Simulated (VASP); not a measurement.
Data:

```
TiN
1.0
    0.00000     2.08191     2.12439
    2.08191     0.00000     2.12439
    2.08191     2.08191     0.00000
Ti N
1 1
Direct
  0.00000   0.00000   0.00000
  0.50000   0.50000   0.50000
```

The numbers are results of PBE GGA, VASP's PBE PAW potentials (set 64) (plane waves; VASP), not measurements. Settings: 600 eV cut-off, 14×14×14 Γ-centred mesh, first-order Methfessel-Paxton smearing of 0.10 eV, potentials Ti_sv N.

Problem. Give the stress tensor in GPa (positive for a compressed cell).

Solution. 
```
16.02   0.00   0.00
 0.00  16.02   0.00
 0.00   0.00   5.22
```
The pressure is its mean diagonal, 12.42 GPa.

The compound is TiN in the rock salt structure. This cell was strained or had an atom moved on purpose. The electron count is odd and the run is not spin-polarised, which forces a metal.
